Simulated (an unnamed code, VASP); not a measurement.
# Cross-check of AgH3Pb between VASP and the unnamed code, part 2 of 2

Wanted: the spread between two codes on one cell, functional and k mesh. The cell is generated by rule, not measured, and may not be a known phase. The cell is taken from a series of runs on this material, whose earlier steps may have relaxed, scaled, displaced or heated it; both programs get it as it stands.

VASP 6.6.1 and the unnamed code.

So far: Starting point; the unnamed code: relaxation of cell and atoms, PBEsol.

### Step 3. VASP: relaxation of cell and atoms, PBEsol

Level of this step: PBEsol; plane waves and PAW (Ag, Pb_d, H); invented cell (VASP).

The same cell, functional, mesh and smearing now go to VASP, with its own data sets.

Lines of VASP's logs that name or quote its potential files are left out.

Input file INCAR:

```
SYSTEM = AgH3Pb
PREC = Accurate
ENCUT = 500
EDIFF = 1E-07
NELM = 120
ISMEAR = 1
SIGMA = 0.2
LREAL = .FALSE.
ALGO = Normal
GGA = PS
NBANDS = 38
LASPH = .TRUE.
LORBIT = 11
LWAVE = .FALSE.
LCHARG = .FALSE.
ISIF = 3
IBRION = 2
NSW = 80
EDIFFG = -0.005
GGA_COMPAT = .FALSE.
NELMIN = 4
KPAR = 2
```

Input file POSCAR:

```
AgH3Pb
1.0
   -2.7964610000      4.7172260000      2.5407730000
    2.7964610000     -4.7172260000      2.5407730000
    2.7964610000      4.7172260000     -2.5407730000
Ag Pb H
2 2 6
Direct
    0.8138473016      0.0638473016      0.7500000000
    0.1861526984      0.9361526984      0.2500000000
    0.0000000000      0.5000000000      0.5000000000
    0.5000000000      0.5000000000      0.0000000000
    0.5287454841      0.2787454841      0.2500000000
    0.4712545159      0.7212545159      0.7500000000
    0.8849036489      0.5000000000      0.8849036489
    0.1150963511      0.5000000000      0.1150963511
    0.1150963511      0.0000000000      0.6150963511
    0.8849036489      0.0000000000      0.3849036489
```

Input file KPOINTS:

```
Automatic mesh
0
Gamma
10 10 10
0 0 0
```

PAW data sets: Ag, Pb_d and H (PBE family, release 64).

Run with:

```sh
> mpirun -np 2 vasp_std
```

Numbers of over 12 decimals in the logs are rounded to 6 here.

The log of the run:

```text
[banner, memory and clock lines left out]
running    2 mpi-ranks, on    1 nodes
 distrk:  each k-point on    1 cores,    2 groups
 distr:  one band on    1 cores,    1 groups

 POSCAR found type information on POSCAR AgPbH
 POSCAR found :  3 types and      10 ions
|                                                                             |
|               ----> ADVICE to this user running VASP <----                  |
|                                                                             |
|     You enforced a specific xc type in the INCAR file but a different       |
|     [... a line on the potential file left out ...]
|     I HOPE YOU KNOW WHAT YOU ARE DOING!                                     |
|                                                                             |

 LDA part: xc-table for (Slater+PW92), standard interpolation
 POSCAR, INCAR and KPOINTS ok, starting setup
 FFT: planning ... GRIDC
 FFT: planning ... GRID_SOFT
 FFT: planning ... GRID
 WAVECAR not read
 entering main loop
       N       E                     dE             d eps       ncg     rms          rms(c)
DAV:   1     0.528044426763E+03    0.52804E+03   -0.25880E+04 12996   0.154E+03
DAV:   2     0.147525663023E+02   -0.51329E+03   -0.49305E+03 13284   0.411E+02
DAV:   3    -0.307247999699E+02   -0.45477E+02   -0.44310E+02 15708   0.146E+02
DAV:   4    -0.323935780783E+02   -0.16688E+01   -0.16637E+01 14964   0.279E+01
DAV:   5    -0.324606339250E+02   -0.67056E-01   -0.67051E-01 17588   0.595E+00    0.111E+01
DAV:   6    -0.303147416961E+02    0.21459E+01   -0.68381E+00 14270   0.198E+01    0.834E+00
DAV:   7    -0.301016765742E+02    0.21307E+00   -0.14698E+00 16222   0.683E+00    0.337E+00
DAV:   8    -0.300806726619E+02    0.21004E-01   -0.19766E-01 17424   0.180E+00    0.101E+00
DAV:   9    -0.300800540046E+02    0.61866E-03   -0.23464E-02 16128   0.141E+00    0.250E-01
DAV:  10    -0.300796829229E+02    0.37108E-03   -0.31927E-03 13968   0.418E-01    0.732E-02
DAV:  11    -0.300795583945E+02    0.12453E-03   -0.71286E-04 17968   0.252E-01    0.220E-02
DAV:  12    -0.300795723218E+02   -0.13927E-04   -0.66474E-05 14540   0.599E-02    0.952E-03
DAV:  13    -0.300795698005E+02    0.25212E-05   -0.96498E-06 14852   0.244E-02    0.242E-03
DAV:  14    -0.300795695123E+02    0.28823E-06   -0.15145E-06 13528   0.850E-03    0.115E-03
DAV:  15    -0.300795693946E+02    0.11775E-06   -0.14876E-07  9642   0.297E-03    0.259E-04
DAV:  16    -0.300795693749E+02    0.19691E-07   -0.32130E-08  7416   0.171E-03
   1 F= -.30079569E+02 E0= -.30079824E+02  d E =-.300796E+02
[...]
2 F= -.30079671E+02 E0= -.30079928E+02  d E =-.101683E-03
[...]
3 F= -.30079689E+02 E0= -.30079948E+02  d E =-.119311E-03
[...]
4 F= -.30079689E+02 E0= -.30079948E+02  d E =-.119473E-03
[...]
5 F= -.30079701E+02 E0= -.30079960E+02  d E =-.121084E-04
[...]
6 F= -.30079721E+02 E0= -.30079980E+02  d E =-.322140E-04
[...]
7 F= -.30079731E+02 E0= -.30079990E+02  d E =-.973267E-05
 ZBRENT: can't locate minimum, use default step
 trial-energy change:   -0.000010  1 .order   -0.000010   -0.000011   -0.000009
 step:   2.0525(harm=  3.6564)  dis= 0.00146  next Energy=   -30.079759 (dE=-0.381E-04)
 bond charge predicted
       N       E                     dE             d eps       ncg     rms          rms(c)
DAV:   1    -0.300797816712E+02   -0.50921E-04   -0.19142E-02 13970   0.623E-01    0.377E-02
DAV:   2    -0.300797708503E+02    0.10821E-04   -0.25540E-04 19560   0.138E-01    0.226E-02
DAV:   3    -0.300797524587E+02    0.18392E-04   -0.27708E-05 17096   0.515E-02    0.425E-03
DAV:   4    -0.300797528695E+02   -0.41081E-06   -0.48881E-06 15302   0.164E-02    0.299E-03
DAV:   5    -0.300797529146E+02   -0.45135E-07   -0.16887E-07  8256   0.368E-03
   8 F= -.30079753E+02 E0= -.30080013E+02  d E =-.318523E-04
 curvature:  -3.01 expect dE=-0.115E-04 dE for cont linesearch -0.834E-05
 trial: gam=-0.21623 g(F)=  0.273E-05 g(S)=  0.108E-05 ort = 0.113E-04 (trialstep = 0.821E+00)
 search vector abs. value=  0.108E-05
 reached required accuracy - stopping structural energy minimisation
```

OUTCAR, selected parts (step 3):

```text
ion  position               nearest neighbor table
   1  0.814  0.064  0.750-   6 1.74   8 2.01  10 2.01   9 2.01   7 2.01   3 3.24   4 3.24   2 3.38
                             2 3.38   3 3.67   4 3.67   3 3.67   4 3.67   4 3.71   3 3.71
   2  0.186  0.936  0.250-   5 1.74   7 2.01   9 2.01   8 2.01  10 2.01   3 3.24   4 3.24   1 3.38
                             1 3.38   3 3.67   3 3.67   4 3.67   4 3.67   4 3.71   3 3.71
   3  0.000  0.500  0.500-   7 2.28   8 2.28   9 2.28  10 2.28   1 3.24   2 3.24   1 3.67   1 3.67
                             2 3.67   2 3.67   1 3.71   2 3.71   4 3.78   4 3.78   4 3.78   4 3.78
   4  0.500  0.500  0.000-   7 2.28   8 2.28  10 2.28   9 2.28   2 3.24   1 3.24   2 3.67   1 3.67
                             2 3.67   1 3.67   2 3.71   1 3.71   3 3.78   3 3.78   3 3.78   3 3.78
   5  0.529  0.279  0.250-   2 1.74
   6  0.471  0.721  0.750-   1 1.74
   7  0.885  0.500  0.885-   2 2.01   1 2.01   3 2.28   4 2.28
   8  0.115  0.500  0.115-   1 2.01   2 2.01   3 2.28   4 2.28
   9  0.115  0.000  0.615-   2 2.01   1 2.01   4 2.28   3 2.28
  10  0.885  0.000  0.385-   1 2.01   2 2.01   3 2.28   4 2.28

  LATTYP: Found a body centered orthorhombic cell.
 ALAT       =     5.0815460000
 B/A-ratio  =     1.1006339409
 C/A-ratio  =     1.8566105669

 Subroutine GETGRP returns: Found  8 space group operations
 (whereof  4 operations were pure point group operations)

The static configuration has the point symmetry C_2h.
 The point group associated with its full space group is D_2h.

 Found    171 irreducible k-points:

   k-points           NKPTS =    171   k-points in BZ     NKDIM =    171   number of bands    NBANDS=     38

   dimension x,y,z NGX =    48 NGY =   48 NGZ =   48
   dimension x,y,z NGXF=    96 NGYF=   96 NGZF=   96

   ENCUT  =  500.0 eV  36.75 Ry    6.06 a.u.  11.02 11.02 11.02*2*pi/ulx,y,z

   NELECT =      56.0000    total number of electrons

 k-points in reciprocal lattice and weights: Automatic mesh
   0.00000000  0.00000000  0.00000000       0.001
   0.10000000  0.00000000 -0.00000000       0.004
   0.20000000  0.00000000 -0.00000000       0.004
   0.30000000  0.00000000 -0.00000000       0.004
   0.40000000  0.00000000 -0.00000000       0.004
   0.50000000  0.00000000 -0.00000000       0.002
   0.00000000  0.10000000 -0.00000000       0.004
   0.10000000  0.10000000 -0.00000000       0.008
   0.20000000  0.10000000 -0.00000000       0.008
[...]
-0.40000000 -0.40000000  0.40000000       0.002
   0.50000000  0.50000000  0.50000000       0.001

 average (electrostatic) potential at core
       1 -74.2327       2 -74.2327       3 -92.2462       4 -92.2462       5 -30.6288
       6 -30.6288       7 -31.3866       8 -31.3866       9 -31.3866      10 -31.3866

 E-fermi :   5.0878

 k-point     1 :       0.0000    0.0000    0.0000
  band No.  band energies     occupation
    ...
     25       2.6044      2.00000
     26       3.1158      2.00000
     27       3.2264      2.00000
     28       3.3613      2.00000
     29       4.7120      2.02315
     30       5.6800     -0.00023
     31       6.4705     -0.00000
     32       7.1507     -0.00000
     33       7.3790     -0.00000
     34       9.3509      0.00000
    ...

 k-point     2 :       0.1000    0.0000   -0.0000
  band No.  band energies     occupation
    ...
     25       2.4950      2.00000
     26       2.8729      2.00000
     27       3.2859      2.00000
     28       3.3992      2.00000
     29       4.6957      2.01813
     30       5.7945     -0.00001
     31       6.6625     -0.00000
     32       7.1491     -0.00000
     33       7.5866     -0.00000
     34       9.2874      0.00000
    ...

 k-point     3 :       0.2000    0.0000   -0.0000
  band No.  band energies     occupation
    ...
     25       2.3492      2.00000
     26       2.5851      2.00000
     27       3.4091      2.00000
     28       3.5701      2.00000
     29       4.7931      2.05761
     30       5.8803     -0.00000
     31       6.7965     -0.00000
     32       7.3472     -0.00000
     33       8.5804     -0.00000
     34       9.0974      0.00000
    ...

  Total        0.0054478     -0.0116087     -0.0077275      0.0000000     -0.0000000      0.0000000
  in kB        0.0652526     -0.1390461     -0.0925583      0.0000000     -0.0000000      0.0000000
  external PRESSURE =      -0.0554506 kB  Pullay stress =       0.0000000 kB

  energy-cutoff  :      500.00
  volume of cell :      133.76
      direct lattice vectors                 reciprocal lattice vectors
    -2.796197215  4.707289810  2.540601733     0.000000000  0.106218232  0.196803770
     2.796197215 -4.707289810  2.540601733     0.178814283  0.000000000  0.196803770
     2.796197215  4.707289810 -2.540601733     0.178814283  0.106218232  0.000000000

 POSITION                                       TOTAL-FORCE (eV/Angst)
 -----------------------------------------------------------------------------------
      0.00000      7.06093      0.32274        -0.000000     -0.000000     -0.004968
      2.79620     -2.35364      2.21787         0.000000      0.000000      0.004968
      2.79620      0.00000      0.00000        -0.000000      0.000000     -0.000000
      2.79620      4.70729      0.00000        -0.000000      0.000000     -0.000000
     -0.00000      2.35364      1.41877         0.000000      0.000000     -0.000609
      2.79620      2.35364      1.12183        -0.000000      0.000000      0.000609
      1.39810      5.97573      1.27030         0.000000     -0.001267     -0.000000
      1.39810     -1.26844      1.27030        -0.000000      0.001267     -0.000000
      1.39810      3.43885     -1.27030        -0.000000      0.001267     -0.000000
     -1.39810      5.97573      1.27030         0.000000     -0.001267     -0.000000
 -----------------------------------------------------------------------------------
    total drift:                               -0.000000      0.000000      0.000000

  FREE ENERGIE OF THE ION-ELECTRON SYSTEM (eV)
  ---------------------------------------------------
  free  energy   TOTEN  =       -30.0797529146 eV

  energy  without entropy=      -30.0805341630  energy(sigma->0) =      -30.08001333

 reached required accuracy - stopping structural energy minimisation

 total charge
# of ion       s       p       d       tot
------------------------------------------
    1        0.404   0.341   9.148   9.893
    2        0.404   0.341   9.148   9.893
    3        1.453   0.603   9.837  11.892
    4        1.453   0.603   9.837  11.892
    5        0.472   0.011   0.000   0.483
    6        0.472   0.011   0.000   0.483
    7        0.476   0.013   0.000   0.488
    8        0.476   0.013   0.000   0.488
    9        0.476   0.013   0.000   0.488
   10        0.476   0.013   0.000   0.488
--------------------------------------------------
tot          6.560   1.960  37.970  46.490

[... 3 further parts left out ...]
```

### Step 4. Comparison

Known differences besides the potentials themselves: the data sets hold 72 valence electrons in the unnamed code (on its PAW soft_1 files) and 56 in VASP; the cutoff is 420 eV in the unnamed code and 500 eV in VASP; the unnamed code makes its cores anew for this functional, VASP keeps those of its PBE data sets; the unnamed code adds a Pulay correction to the stress that steers its cell, VASP none. Total energies have different zeros and are not compared.

Compared:

```
                                         quantity  unnamed   VASP  difference
                                      volume (Å³)  134.21  133.76     +0.34 %
edge a after relaxation, in the typed setting (Å)   6.045   6.036     +0.15 %
```

### Step 5. Results

| Property | Result |
| --- | --- |
| difference in volume (relaxation of cell and atoms, PBEsol) | 0.34 % |

**Reading.** The difference in volume is 0.34 % (relaxation of cell and atoms, PBEsol), within the 1.2 % picked in this series as the mark of a large difference, as far as the stopping tolerances let one tell. The data sets hold unlike numbers of valence electrons (72 in the unnamed code and 56 in VASP), so part of the differences may come from the potentials. How closely two codes agree says nothing of how well the functional describes the real material.

[Lines on the potential files, build, host, timing and source positions are cut from VASP's logs without a mark.]

[Logs are printed without paths, hosts, clocks, repeated set-up lines and the standing remarks that a program may print on its own settings, such as how far it seeks lower states.]

[Hosts, paths, dates, database ids (printed as entryN), source tags and the programs' standing remarks are cut or masked in the printed files.]

[VASP runs that did not converge can be left out without a line of their own.]
